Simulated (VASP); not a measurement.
```xyz
2
Lattice="0.0000 2.9055 2.9055 2.9055 0.0000 2.9055 2.9055 2.9055 0.0000" Properties=species:S:1:pos:R:3 pbc="T T T"
Eu     0.0000     0.0000     0.0000
S      2.9055     2.9055     2.9055
```

Computed with MS2 meta-GGA, VASP's PBE PAW potentials (set 64) (plane waves; VASP). Numerical set-up: 520 eV cut-off, 7×7×7 Γ-centred mesh, Gaussian smearing of 0.050 eV, potentials Eu_2 S.

The 4f electrons are frozen in the core of the lanthanide potential, so 4f levels, which can set the real gap, and their magnetism are missing.

Q: What does the run give for the energy per atom (σ→0)?

A: 
```yaml
energy per atom (σ→0): -1.780 eV/atom
```

The compound is EuS in the rock salt structure. It was relaxed first, which changed the volume by -8 %. The start is the result of an earlier pass.
